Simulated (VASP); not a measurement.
Computed with PBE GGA, VASP's PBE PAW potentials (set 64) (plane waves; VASP).

Input for VASP

File KPOINTS:
```
Automatic mesh
0
Gamma
8 8 8
0 0 0
```

**POSCAR**
```
ZrO2
3.6192770
  0.0035355116   0.7071023226   0.7071023226
  0.7106378342   0.0000000000   0.7106378342
  0.7071023226   0.7071023226   0.0035355116
Zr O
1 2
Cartesian
  0.0000000000   0.0000000000   0.0000000000
  0.3553189171   0.3535511613   0.3553189171
  1.0659567513   1.0606534838   1.0659567513
```

### INCAR
```
SYSTEM = ZrO2
PREC = Accurate
ENCUT = 600
EDIFF = 1E-7
NELM = 100
ALGO = Normal
LREAL = .FALSE.
LASPH = .TRUE.
ISMEAR = 0
SIGMA = 0.05
GGA = PE
LMAXMIX = 4
LWAVE = .FALSE.
LCHARG = .FALSE.
ISIF = 2
```

POTCAR, in this order: Zr_sv O (PBE.64 set). Program: vasp_std.

Output

OSZICAR:
```
       N       E                     dE             d eps       ncg     rms          rms(c)
DAV:   1     0.209104771507E+03    0.20910E+03   -0.15684E+04  3040   0.171E+03
DAV:   2    -0.263013908453E+02   -0.23541E+03   -0.23093E+03  3992   0.406E+02
DAV:   3    -0.347168929922E+02   -0.84155E+01   -0.84075E+01  4560   0.793E+01
DAV:   4    -0.349504578201E+02   -0.23356E+00   -0.23353E+00  4216   0.981E+00
DAV:   5    -0.349541318934E+02   -0.36741E-02   -0.36740E-02  4192   0.104E+00    0.241E+01
DAV:   6    -0.286555573482E+02    0.62986E+01   -0.36640E+01  3408   0.469E+01    0.954E+00
DAV:   7    -0.286001773183E+02    0.55380E-01   -0.14551E+00  4224   0.996E+00    0.597E+00
DAV:   8    -0.285704873392E+02    0.29690E-01   -0.17391E-01  4080   0.439E+00    0.460E-01
DAV:   9    -0.285715043463E+02   -0.10170E-02   -0.15159E-02  4288   0.892E-01    0.327E-01
DAV:  10    -0.285726955648E+02   -0.11912E-02   -0.51216E-03  3496   0.723E-01    0.146E-01
DAV:  11    -0.285727162375E+02   -0.20673E-04   -0.17311E-03  4072   0.346E-01    0.138E-01
DAV:  12    -0.285726566783E+02    0.59559E-04   -0.33334E-04  3288   0.146E-01    0.544E-03
DAV:  13    -0.285726584160E+02   -0.17377E-05   -0.13866E-05  4184   0.274E-02    0.326E-03
DAV:  14    -0.285726587732E+02   -0.35719E-06   -0.25312E-06  3712   0.108E-02    0.538E-03
DAV:  15    -0.285726585584E+02    0.21476E-06   -0.27448E-07  3384   0.491E-03    0.677E-04
DAV:  16    -0.285726585435E+02    0.14965E-07   -0.14402E-08  2008   0.107E-03
   1 F= -.28572659E+02 E0= -.28572659E+02  d E =-.516667E-14
```

OUTCAR:
```
------------------------ aborting loop because EDIFF is reached ----------------------------------------
  FORCE on cell =-STRESS in cart. coord.  units (eV):
  Direction    XX          YY          ZZ          XY          YZ          ZX
  --------------------------------------------------------------------------------------
  Total       -0.0520103     -0.0529954     -0.0520103      0.0000000      0.0000000     -0.1714634
  in kB       -2.4858136     -2.5328960     -2.4858136      0.0000000      0.0000000     -8.1950309
  external PRESSURE =      -2.5015077 kB  Pullay stress =       0.0000000 kB
  volume of cell :       33.52
      direct lattice vectors                 reciprocal lattice vectors
     0.012795996  2.559199173  2.559199173    -0.196355394  0.195373617  0.196355394
     2.571995169  0.000000000  2.571995169     0.194401609 -0.195373617  0.194401609
     2.559199173  2.559199173  0.012795996     0.196355394  0.195373617 -0.196355394
 POSITION                                       TOTAL-FORCE (eV/Angst)
 -----------------------------------------------------------------------------------
      0.00000      0.00000      0.00000        -0.000000     -0.000000      0.000000
      1.28600      1.27960      1.28600        -0.000000     -0.061139     -0.000000
      3.85799      3.83880      3.85799         0.000000      0.061139      0.000000
 -----------------------------------------------------------------------------------
    total drift:                                0.000000     -0.000000      0.000000
  FREE ENERGIE OF THE ION-ELECTRON SYSTEM (eV)
  ---------------------------------------------------
  free  energy   TOTEN  =       -28.5726585435 eV

  energy  without entropy=      -28.5726585435  energy(sigma->0) =      -28.57265854
```
(Selected blocks of OUTCAR.)

File OUTCAR:
```
 val. band max:        7.0336728313   @ k =   0.5000   0.5000   0.0000

 cond. band min:      10.3419822578   @ k =   0.0000   0.0000   0.0000


 Fermi energy:         7.2795419912

 k-point     1 :       0.0000    0.0000    0.0000
  band No.  band energies     occupation
      1     -41.1324      2.00000
      2     -18.9523      2.00000
      3     -18.9508      2.00000
      4     -18.9487      2.00000
      5     -11.0822      2.00000
      6      -8.5864      2.00000
      7       1.8909      2.00000
      8       1.8984      2.00000
      9       1.9068      2.00000
     10       6.5028      2.00000
     11       6.5080      2.00000
     12       6.5140      2.00000
     13      10.3420      0.00000
     14      10.3426      0.00000
     15      13.4903      0.00000
     16      16.1514      0.00000

 k-point     2 :       0.1250    0.0000    0.0000
  band No.  band energies     occupation
      1     -41.1261      2.00000
      2     -19.0532      2.00000
      3     -18.9619      2.00000
      4     -18.9602      2.00000
      5     -10.8723      2.00000
      6      -8.7394      2.00000
      7       2.0400      2.00000
      8       2.0505      2.00000
      9       2.3134      2.00000
     10       6.1343      2.00000
     11       6.2319      2.00000
     12       6.2341      2.00000
     13      10.6225      0.00000
     14      10.6246      0.00000
     15      13.9528      0.00000
     16      15.7521      0.00000

 k-point     3 :       0.2500    0.0000    0.0000
  band No.  band energies     occupation
      1     -41.1107      2.00000
      2     -19.2881      2.00000
      3     -18.9850      2.00000
      4     -18.9844      2.00000
      5     -10.4168      2.00000
      6      -9.0180      2.00000
      7       2.4073      2.00000
      8       2.4172      2.00000
      9       3.2797      2.00000
     10       5.3997      2.00000
     11       5.7407      2.00000
     12       5.7492      2.00000
     13      11.0208      0.00000
...
```

The compound is ZrO2 in the fluorite structure, the high-temperature cubic form, which is unstable at 0 K; the monoclinic form is the stable one. This cell was strained or had an atom moved on purpose.
